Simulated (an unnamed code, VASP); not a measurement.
# Cross-check of Ag2Ir (Ag-Ir-Ag stack, (100) layers) between VASP and the unnamed code

Aim: how closely do two programs agree when they are given the same cell, functional and k mesh? The structure shown is the start of the unnamed-code relaxation below; VASP solves that cell, so the two are compared at the walk's first step.

Method: plane waves, with VASP 6.6.1 beside it; PBE, in the unnamed code.

### Step 1. Set-up

The cell holds 3 atoms: 2 Ag and 1 Ir. Its edges and angles: a = 2.719 Å, b = 2.719 Å, c = 32.545 Å, α = 90.0°, β = 90.0°, γ = 90.0°. It derives from Ag2Ir. Vacuum lies along c.

Coordinates:

```cif
data_structure
_symmetry_space_group_name_H-M 'P 1'
_symmetry_Int_Tables_number 1
_cell_length_a 2.7188
_cell_length_b 2.7188
_cell_length_c 32.5454
_cell_angle_alpha 90.000
_cell_angle_beta 90.000
_cell_angle_gamma 90.000
_cell_volume 240.58
loop_
_atom_site_label
_atom_site_type_symbol
_atom_site_fract_x
_atom_site_fract_y
_atom_site_fract_z
_atom_site_occupancy
Ag1 Ag 0.00000 0.00000 0.16201 1
Ag2 Ag 0.00000 0.00000 0.29397 1
Ir3 Ir 0.50000 0.50000 0.22799 1
```

### Step 2. The unnamed code: relaxation, PBE

The unnamed code runs on its PAW soft_1 files.

The two programs are compared at the cell with which this relaxation starts, whose forces are those of its first step.

input.yaml

```yaml
crystal:
  lattice:
    - [2.720122858, 0.0, 0.0]
    - [0.0, 2.720122858, 0.0]
    - [0.0, 0.0, 32.5454126111]
  atoms:
    - { symbol: Ag, position: [0.0, 0.0, 0.1620674296] }
    - { symbol: Ir, position: [0.5, 0.5, 0.2279891206] }
    - { symbol: Ag, position: [0.0, 0.0, 0.2939108116] }
  periodic: [true, true, false]
kpoints:
  mp_grid: { grid: [12, 12, 1] }
hamiltonian:
  xc: pbe
  pseudopotentials: { kind: paw, paw: { folder: soft_1 } }
scf:
  occupations: { method: methfessel_paxton, width: 0.2 }
output:
  forces: true
  stress: true
  eigenvalues: true
relax:
  adjacent_minimum: "off"
  f_tol: 0.001
  max_steps: 60
  cell: { stress_2d_tol: 0.002 }
```

Run with:

```bash
dft run input.yaml --threads 4 --pin off --max-ram 12288MiB --backend cpu --events-out ev --progress --plain --runs-dir out
```

Numbers of over 12 decimals in the logs are rounded to 6 here.

The log of the run:

```text
Engine: dft, aarch64-unknown-linux-gnu
Pseudopotentials: kind: paw
Pseudopotential: Ag, paw, valence charge 19, recommended cutoff 420 eV (normal), soft_1/Ag.paw
Pseudopotential: Ir, paw, valence charge 17, recommended cutoff 420 eV (normal), soft_1/Ir.paw
Functional definition: PBE
  parameter kappa = 0.804
  parameter beta = 0.066725
  exchange = pbe_x(kappa = kappa, mu = beta*pi^2/3)
  correlation = pbe_c(beta = beta)
Crystal: 3 atoms, lattice volume = 240.806 Å³
Basis set: ecut = 420 eV, 4801 PW (Γ), exchange–correlation on 40×40×450 points (8 copies of the dense FFT grid, shifted against one another)
Bands: 33, of which v1, the nominal top of the filled ones, is band 28 counted from 1 (27 counted from 0)
Symmetry: 16 space group operations
Space group: P4/mmm (ITA 123), of the structure as read, at distance tolerance 6.2e-5 Å
k-points: 28 of 144
Non-local potential: Ag, projectors of the file, l = 0: 3, l = 1: 2, l = 2: 2, l = 3: 1
Non-local potential: Ir, projectors of the file, l = 0: 3, l = 1: 2, l = 2: 2, l = 3: 1
PAW form: soft (Blöchl's): semilocal exchange-correlation on the pseudo side does not see the compensation charge
PAW one-centre angular grid: Ag, 590 points (default); XC on 64 Gauss nodes
PAW one-centre angular grid: Ir, 590 points (default); XC on 64 Gauss nodes
Initial density: superposition of atomic densities (neutral atoms: chi_scale 0, normalization atom)
Initial wavefunctions: pseudopotential atomic-orbital guess
Functional: x = pbe(κ = 0.804, μ = 0.219515), c = pbe(β = 0.066725)
SCF iter   1: F=—  HF=-27118.030688 eV  |F-HF|=—  |Δ(HF+E_count)|=         —  Δρ=4.75e-2  dr2=2.08e1  ethr=3.10e-3  ⟨swp⟩=14.0  Hψ=6774  notcnv=0
preconditioner: auto → LDOS  [metal: Δε(μ)=0.041 eV  Ē_g=7.535 eV  σ=0.200 eV  W_gap=0.17  n_scr=22 (ndim 8)  ℏωp=13.3 eV  f_vac=0.750  D(μ)=2.76/eV (n_scr^D=14)  β→1.0]
SCF iter   2: F=—  HF=-27116.874955 eV  |F-HF|=—  |Δ(HF+E_count)|=    1.16e0  S|Δr|=    0.00e0  Δρ=2.63e-2  dr2=3.25e0  ethr=3.10e-3  ⟨swp⟩=4.6  Hψ=2487  notcnv=0  defer=21
SCF iter   3: F=—  HF=-27116.098965 eV  |F-HF|=—  |Δ(HF+E_count)|=   7.76e-1  S|Δr|=    0.00e0  Δρ=9.38e-3  dr2=6.36e-1  ethr=3.10e-3  ⟨swp⟩=3.2  Hψ=2125  notcnv=0  defer=17
SCF iter   4: F=—  HF=-27116.078371 eV  |F-HF|=—  |Δ(HF+E_count)|=   2.06e-2  S|Δr|=    0.00e0  Δρ=6.01e-3  dr2=1.08e-1  ethr=1.16e-3  ⟨swp⟩=3.1  Hψ=1724  notcnv=0  defer=17
SCF iter   5: F=—  HF=-27116.057111 eV  |F-HF|=—  |Δ(HF+E_count)|=   2.13e-2  S|Δr|=    0.00e0  Δρ=1.31e-3  dr2=8.91e-3  ethr=1.96e-4  ⟨swp⟩=3.1  Hψ=1905  notcnv=0  defer=17
SCF iter   6: F=—  HF=-27116.057462 eV  |F-HF|=—  |Δ(HF+E_count)|=   3.51e-4  S|Δr|=    0.00e0  Δρ=3.14e-4  dr2=5.49e-4  ethr=1.62e-5  ⟨swp⟩=3.3  Hψ=1997  notcnv=0  defer=16
SCF iter   7: F=—  HF=-27116.057492 eV  |F-HF|=—  |Δ(HF+E_count)|=   2.98e-5  S|Δr|=    0.00e0  Δρ=1.54e-4  dr2=6.84e-5  ethr=9.99e-7  ⟨swp⟩=3.5  Hψ=2017  notcnv=0  defer=16
SCF iter   8: F=—  HF=-27116.057355 eV  |F-HF|=—  |Δ(HF+E_count)|=   1.37e-4  S|Δr|=    0.00e0  Δρ=3.98e-5  dr2=2.40e-6  ethr=1.24e-7  ⟨swp⟩=3.4  Hψ=1890  notcnv=0  defer=16
SCF iter   9: F=—  HF=-27116.057359 eV  |F-HF|=—  |Δ(HF+E_count)|=   4.45e-6  S|Δr|=    0.00e0  Δρ=9.82e-6  dr2=2.24e-7  ethr=4.36e-9  ⟨swp⟩=3.6  Hψ=2132  notcnv=0  defer=16
SCF iter  10: F=-27116.057360 eV  HF=-27116.057360 eV  |F-HF|=3.43e-8  |Δ(HF+E_count)|=   5.26e-7  S|Δr|=    0.00e0  Δρ=2.85e-6  dr2=1.67e-8  ethr=1.82e-10  ⟨swp⟩=18.0  Hψ=5969  notcnv=0
SCF 1 converged in 10 iterations: F = -27116.057360 eV  dr2 = 1.67e-8
  greatest PAW one-centre occupation: 1.001 electrons in one spin orbital (limit 2), on the Ag atom at site 2 (counted from 0), in its partial waves of l = 0
relax step   1: F+E_penalty+E_count = -27116.05735985 eV  Δ(F+E_penalty+E_count) = +0.000e0 eV  max|allowed force component| = 2.308e-3 eV/Å  Δτ_max = 0.0000 Å  P = -0.060 N/m  Ω = 240.806 Å³  fix = [c, alpha, beta]  reactions: c -0.000 N/m  (10 SCF iters, dr2 threshold 1.00e-7 eV, accepted)
[...]
relax step   3: F+E_penalty+E_count = -27116.05740865 eV  Δ(F+E_penalty+E_count) = -9.108e-6 eV  max|allowed force component| = 1.480e-3 eV/Å  Δτ_max = 0.0000 Å  P = +0.015 N/m  Ω = 240.563 Å³  energy of the carried Pulay correction = +3.208e-5 eV  fix = [c, alpha, beta]  reactions: c +0.000 N/m  (5 SCF iters, dr2 threshold 4.66e-10 eV, accepted)
[...]
relax step   4: F+E_penalty+E_count = -27116.05740719 eV  Δ(F+E_penalty+E_count) = +1.460e-6 eV  max|allowed force component| = 7.869e-5 eV/Å  Δτ_max = 0.0002 Å  P = -0.000 N/m  Ω = 240.579 Å³  energy of the carried Pulay correction = +3.006e-5 eV  fix = [c, alpha, beta]  reactions: c -0.000 N/m  (6 SCF iters, dr2 threshold 2.67e-10 eV, accepted)
[...]
relax step   5: F+E_penalty+E_count = -27116.05738219 eV  Δ(F+E_penalty+E_count) = +2.500e-5 eV  max|allowed force component| = 7.565e-5 eV/Å  Δτ_max = 0.0000 Å  P = +0.000 N/m  Ω = 240.579 Å³  fix = [c, alpha, beta]  reactions: c +0.000 N/m  stress off target by 2.59e-4 N/m on what of the cell is left free  SCF on the basis re-selected at this cell (its energy is not comparable with the rows above)  (9 SCF iters)
basis re-selected at this cell: Δ(F+E_penalty+E_count) = +2.500e-5 eV, ΔP = +0.000 N/m vs the last step (what re-selecting the basis moved, of the pressure what is left beyond the Pulay correction that the steps carried, after the strain that the cell walked since its last selection, with what the two solves' SCF thresholds leave and, on support functions, any second-order correction that the steps lacked; it is no m [...]
SCF converged after 9 iterations
Stability not checked: this state was not tested for a lower state beside it, because cold or Methfessel-Paxton smearing, or corrected tetrahedra, fill the levels in a way that the test cannot read (fill_not_monotonic; see scf.lower_state_search)
Free energy (F): -27116.057382 eV
Harris-Foulkes:  -27116.057382 eV  (|F-HF|=7.64e-11)
Internal energy: -27116.051110 eV  (E = F + TS)
E sigma→0 (E₀):  -27116.055814 eV
Entropy (-TS):   -0.006272 eV (-2.091 meV/atom)
Fermi energy:    -4.651534 eV
--- Per-component energies (eV) ---
  E_band       = -1869.159395
  E_kinetic    = 1475.121662
  E_local      = -228864.848025  (includes V_loc(G=0)·N_el)
  E_nonlocal   = 254.610406
  E_hartree    = 113602.248453
  E_xc         = -546.198222
  E_vxc        = -656.291001  (∫ρ·V_xc dr)
  E_paw        = -17176.821893  (= ΣΔE_a)
  E_vpaw       = -1282.250467  (= ΣTr[D̂ρ^β])
  E_aug_tail   = 0.001149  (compensation charges beyond the density's cutoff)
  E_ewald      = 104139.835360
  E_smearing   = -0.006272  (= −TS)
  E_closure    = -0.000000  (closes the sum)
  Σ components = -27116.057382   (vs F -27116.057382, Δ=0.00e0)
--- Forces (eV/Å), atoms counted from 1 ---
  atom   1  Ag     0.00000000    -0.00000000     0.00007565
  atom   2  Ir     0.00000000    -0.00000000     0.00000000
  atom   3  Ag    -0.00000000     0.00000000    -0.00007565
  max |Σ_I F_I| component: 1.36e-20 eV/Å
--- 2D stress c σ (N/m, compression-positive) ---
        0.000259       0.000000      -0.000000
        0.000000       0.000259       0.000000
       -0.000000       0.000000       0.000000
  P = ½ c Tr σ = 0.0003 N/m
--- Band table (eV; the first three rows and the last of 28) ---
  k-point 0: bands = [... 24 lower, -7.3769, -7.3623, -5.2504, -4.6339, -4.6339, -3.6540, -3.6477, -0.2628, ... 1 higher]
  k-point 1: bands = [... 24 lower, -7.4487, -7.4428, -5.0533, -5.0185, -4.6134, -3.8047, -3.0487, -0.1274, ... 1 higher]
  k-point 2: bands = [... 24 lower, -7.6399, -7.2785, -5.4868, -4.5644, -4.4398, -4.2023, -2.0400, 0.2763, ... 1 higher]
  k-point 27: bands = [... 24 lower, -6.4467, -4.8666, -2.0462, -0.7079, -0.7079, 2.3273, 2.3273, 4.0689, ... 1 higher]
--- Relaxed structure (4 steps of the walk, 4 accepted, 1 SCFs on fresh bases) ---
  F+E_penalty+E_count = -27116.05738219 eV   max|allowed force component| = 7.565e-5 eV/Å   (the final SCF, on the basis selected at the relaxed cell)
  cell:  # Å, volume = 240.5786 Å³
    - [2.718840, 0, 0]
    - [0, 2.718840, 0]
    - [0, 0, 32.5454126111]
  atoms:
    - { symbol: Ag, position: [0, 0, 0.162010] }
    - { symbol: Ir, position: [0.5, 0.5, 0.227989] }
    - { symbol: Ag, position: [0, 0, 0.293968] }
```

Run time: 22 s. Hardware: 4 threads of Arm Neoverse V1, shared host; peak memory 0.6 GiB.

Reading the cycles: dr2 is the Hartree energy of the density residual (eV), the measure of convergence; HF is the Harris–Foulkes estimate of the energy, which meets the free energy F at convergence.

### Step 3. VASP: single point, PBE, start cell

The same cell, functional, mesh and smearing now go to VASP, with its own data sets.

Lines of VASP's logs that name or quote its potential files are left out.

INCAR

```
SYSTEM = Ag2Ir
PREC = Accurate
ENCUT = 520
EDIFF = 1E-7
ISMEAR = 1
SIGMA = 0.2
LREAL = .FALSE.
LASPH = .TRUE.
NELM = 80
ALGO = Fast
ISIF = 2
LWAVE = .FALSE.
LCHARG = .FALSE.
LDIPOL = .TRUE.
IDIPOL = 3
DIPOL = 0.5 0.5 0.228
GGA = PE
NBANDS = 22
```

POSCAR

```
Ag2Ir
1.0
    2.7188398556      0.0000000000      0.0000000000
    0.0000000000      2.7188398556      0.0000000000
    0.0000000000      0.0000000000     32.5454126111
Ag Ir
2 1
Direct
    0.0000000000      0.0000000000      0.1620098765
    0.0000000000      0.0000000000      0.2939683647
    0.5000000000      0.5000000000      0.2279891206
```

KPOINTS

```
Automatic mesh
0
G
  12 12 1
  0 0 0
```

PAW data sets: Ag and Ir (PBE family, release 64).

Run with:

```bash
mpirun -np 1 vasp_std > vasp.out
```

The log of the run:

```text
[banner, memory and clock lines left out]
POSCAR found type information on POSCAR AgIr
 POSCAR found :  2 types and       3 ions
 LDA part: xc-table for (Slater+PW92), standard interpolation
 POSCAR, INCAR and KPOINTS ok, starting setup
 FFT: planning ... GRIDC
 FFT: planning ... GRID_SOFT
 FFT: planning ... GRID
 WAVECAR not read
 entering main loop
N       E                     dE             d eps       ncg     rms          rms(c)
DAV:   1     0.212151112538E+03    0.21215E+03   -0.11602E+04  1240   0.108E+03
DAV:   2    -0.189822399278E+01   -0.21405E+03   -0.19997E+03  1478   0.257E+02
DAV:   3    -0.130125942433E+02   -0.11114E+02   -0.10372E+02  1482   0.603E+01
DAV:   4    -0.132332255402E+02   -0.22063E+00   -0.21808E+00  1500   0.900E+00
DAV:   5    -0.132375747327E+02   -0.43492E-02   -0.43052E-02  1572   0.114E+00    0.123E+01
RMM:   6    -0.124093056594E+02    0.82827E+00   -0.22671E+00  1261   0.115E+01    0.642E+00
RMM:   7    -0.124331128030E+02   -0.23807E-01   -0.60163E-01  1284   0.503E+00    0.416E+00
RMM:   8    -0.123595951338E+02    0.73518E-01   -0.27643E-01  1418   0.449E+00    0.175E+00
RMM:   9    -0.123227618571E+02    0.36833E-01   -0.76875E-02  1292   0.250E+00    0.786E-01
RMM:  10    -0.123107001696E+02    0.12062E-01   -0.15493E-02  1348   0.132E+00    0.116E-01
RMM:  11    -0.123105987051E+02    0.10146E-03   -0.24029E-03  1385   0.274E-01    0.668E-02
RMM:  12    -0.123105477782E+02    0.50927E-04   -0.32848E-04  1425   0.123E-01    0.314E-02
RMM:  13    -0.123105512858E+02   -0.35076E-05   -0.85326E-05  1446   0.630E-02    0.130E-02
RMM:  14    -0.123106015813E+02   -0.50295E-04   -0.44137E-05  1431   0.374E-02    0.128E-02
[...]
RMM:  18    -0.123107559314E+02   -0.22922E-04   -0.11932E-06  1169   0.421E-03    0.811E-04
RMM:  19    -0.123107637719E+02   -0.78406E-05   -0.25627E-07  1059   0.250E-03    0.776E-04
RMM:  20    -0.123107706123E+02   -0.68403E-05   -0.22544E-07  1035   0.151E-03    0.516E-04
RMM:  21    -0.123107718149E+02   -0.12027E-05   -0.26525E-08   834   0.898E-04    0.211E-04
RMM:  22    -0.123107729282E+02   -0.11132E-05   -0.28809E-08   694   0.645E-04    0.442E-05
RMM:  23    -0.123107731003E+02   -0.17214E-06   -0.42427E-09   509   0.471E-04    0.498E-05
RMM:  24    -0.123107732010E+02   -0.10072E-06   -0.22006E-09   446   0.412E-04    0.322E-05
RMM:  25    -0.123107732341E+02   -0.33057E-07   -0.65703E-10   380   0.383E-04
   1 F= -.12310773E+02 E0= -.12308610E+02  d E =-.648969E-02
```

OUTCAR, selected parts (step 3):

```text
 ion  position               nearest neighbor table
   1  0.000  0.000  0.162-   3 2.88   3 2.88   3 2.88   3 2.88
   2  0.000  0.000  0.294-   3 2.88   3 2.88   3 2.88   3 2.88
   3  0.500  0.500  0.228-   1 2.88   2 2.88   1 2.88   2 2.88   1 2.88   2 2.88   1 2.88   2 2.88

----------------------------------------------------------------------------------------

  volume of cell :     240.5786

  direct lattice vectors                    reciprocal lattice vectors
     2.718839856  0.000000000  0.000000000     0.367803936  0.000000000  0.000000000
     0.000000000  2.718839856  0.000000000     0.000000000  0.367803936  0.000000000
     0.000000000  0.000000000 32.545412611     0.000000000  0.000000000  0.030726297

 Following reciprocal coordinates:
            Coordinates               Weight
  0.000000  0.000000  0.000000      1.000000
  0.083333  0.000000  0.000000      4.000000
  0.166667  0.000000  0.000000      4.000000
  0.250000  0.000000  0.000000      4.000000
  0.333333  0.000000  0.000000      4.000000
  0.416667  0.000000  0.000000      4.000000
  0.500000  0.000000  0.000000      2.000000
  0.083333  0.083333  0.000000      4.000000
  0.166667  0.083333  0.000000      8.000000
  0.250000  0.083333  0.000000      8.000000
  0.333333  0.083333  0.000000      8.000000
  0.416667  0.083333  0.000000      8.000000
  0.500000  0.083333  0.000000      4.000000
  0.166667  0.166667  0.000000      4.000000
  0.250000  0.166667  0.000000      8.000000
  0.333333  0.166667  0.000000      8.000000
  0.416667  0.166667  0.000000      8.000000
  0.500000  0.166667  0.000000      4.000000
  0.250000  0.250000  0.000000      4.000000
  0.333333  0.250000  0.000000      8.000000
  0.416667  0.250000  0.000000      8.000000
  0.500000  0.250000  0.000000      4.000000
[...]
20       4.1310      0.00000
     21       4.5316      0.00000
     22       4.6000      0.00000

 k-point    16 :       0.3333    0.1667    0.0000
  band No.  band energies     occupation
      1      -7.7801      2.00000
      2      -7.0334      2.00000
      3      -6.8710      2.00000
      4      -6.7023      2.00000
      5      -6.4429      2.00000
      6      -6.4121      2.00000
      7      -6.1853      2.00000
      8      -6.0997      2.00000
      9      -5.7255      2.00000
     10      -5.5829      2.00000
     11      -5.0413      2.00000
     12      -4.7525      2.00000
     13      -4.3343      2.00000
     14      -3.3699      2.00000
     15      -2.7758      2.00000
     16      -2.3276      2.03085
     17      -1.3228     -0.00004
     18       0.5860     -0.00000
     19       3.5260      0.00000
     20       4.7762      0.00000
     21       5.0987      0.00000
     22       5.4756      0.00000

 k-point    17 :       0.4167    0.1667    0.0000
  band No.  band energies     occupation
      1      -7.6975      2.00000
      2      -7.1287      2.00000
      3      -6.9308      2.00000
      4      -6.7191      2.00000
      5      -6.4409      2.00000
      6      -6.3784      2.00000
      7      -6.2755      2.00000
      8      -6.2620      2.00000
      9      -5.6775      2.00000
     10      -5.4517      2.00000
     11      -4.8241      2.00000
     12      -4.0635      2.00000
     13      -3.9518      2.00000
     14      -3.2953      2.00000
     15      -2.8223      2.00000
     16      -1.1403     -0.00000
     17      -0.4216     -0.00000
     18       1.7567     -0.00000
     19       2.8434      0.00000
     20       3.3320      0.00000
     21       5.5737      0.00000
     22       6.1499      0.00000

 k-point    18 :       0.5000    0.1667    0.0000
  band No.  band energies     occupation
      1      -7.6981      2.00000
      2      -7.1783      2.00000
      3      -7.0117      2.00000
      4      -6.6232      2.00000
      5      -6.4800      2.00000
      6      -6.4038      2.00000
      7      -6.3803      2.00000
      8      -6.2001      2.00000
      9      -5.6569      2.00000
     10      -5.4041      2.00000
     11      -4.8003      2.00000
     12      -3.8401      2.00000
     13      -3.8013      2.00000
     14      -3.1404      2.00000
     15      -2.8348      2.00000
     16      -0.1896     -0.00000
     17       0.3997     -0.00000
     18       1.4348     -0.00000
     19       2.2808      0.00000
     20       2.9607      0.00000
     21       4.9026      0.00000
     22       6.9478      0.00000

 [... further k-points ...]

------------------------ aborting loop because EDIFF is reached ----------------------------------------

 vacuum level on the upper side and lower side of the slab       (xc-potential included)        -0.035        -0.035

  FORCE on cell =-STRESS in cart. coord.  units (eV):
  Direction    XX          YY          ZZ          XY          YZ          ZX
  --------------------------------------------------------------------------------------
  augment   222.67925   222.67925   225.75920     0.00000    -0.00000     0.00000
  -------------------------------------------------------------------------------------
  Total       -0.0302704     -0.0302704     -0.0245691      0.0000000      0.0000000      0.0000000
  in kB       -0.2015914     -0.2015914     -0.1636225      0.0000000      0.0000000      0.0000000
  external PRESSURE =      -0.1889351 kB  Pullay stress =       0.0000000 kB

 VOLUME and BASIS-vectors are now :
 -----------------------------------------------------------------------------
  energy-cutoff  :      520.00
  volume of cell :      240.58
      direct lattice vectors                 reciprocal lattice vectors
     2.718839856  0.000000000  0.000000000     0.367803936  0.000000000  0.000000000
     0.000000000  2.718839856  0.000000000     0.000000000  0.367803936  0.000000000
     0.000000000  0.000000000 32.545412611     0.000000000  0.000000000  0.030726297

 POSITION                                       TOTAL-FORCE (eV/Angst)
 -----------------------------------------------------------------------------------
      0.00000      0.00000      5.27268        -0.000000      0.000000     -0.000198
      0.00000      0.00000      9.56732         0.000000     -0.000000      0.000198
      1.35942      1.35942      7.42000         0.000000      0.000000     -0.000000
 -----------------------------------------------------------------------------------
    total drift:                                0.000000      0.000000     -0.000001

  FREE ENERGIE OF THE ION-ELECTRON SYSTEM (eV)
  ---------------------------------------------------
  free  energy   TOTEN  =       -12.3107732341 eV

  energy  without entropy=      -12.3042835482  energy(sigma->0) =      -12.30861001

 vacuum level on the upper side and lower side of the slab         2.645         2.645

[... 6 further parts left out ...]
```

The run ends at a pressure of -0.02 GPa, with forces up to 2.0e-4 eV/Å.

### Step 4. Comparison

Known differences besides the potentials themselves: the unnamed code cuts the interaction across the vacuum, VASP repeats the sheet with a dipole correction (LDIPOL); the data sets hold 55 valence electrons in the unnamed code (on its PAW soft_1 files) and 31 in VASP; the cutoff is 420 eV in the unnamed code and 520 eV in VASP. Total energies have different zeros and are not compared.

The largest component of a force difference here is 2 meV/Å. Where the cell holds vacuum, a pressure given here is an average over it and none of the material.

### Step 5. What came out

```
r.m.s. force difference (single point, PBE, start cell) : 0.99 meV/Å
```

What this shows: The r.m.s. force difference is 0.99 meV/Å (single point, PBE, start cell), within the 12 meV/Å picked in this series as the mark of a large difference. The data sets hold unlike numbers of valence electrons (55 in the unnamed code and 31 in VASP), so part of the differences may come from the potentials. 1 further pair of this series is not shown here. Such differences can come from data sets, numerical settings and the points named under the comparisons, not from the functional's error against experiment.

[Lines on the potential files, build, host, timing and source positions are cut from VASP's logs without a mark.]

[Logs are printed without paths, hosts, clocks, repeated set-up lines and the standing remarks that a program may print on its own settings, such as how far it seeks lower states.]

[Hosts, paths, dates, database ids (printed as entryN), source tags and the programs' standing remarks are cut or masked in the printed files.]

[VASP runs that did not converge can be left out without a line of their own.]
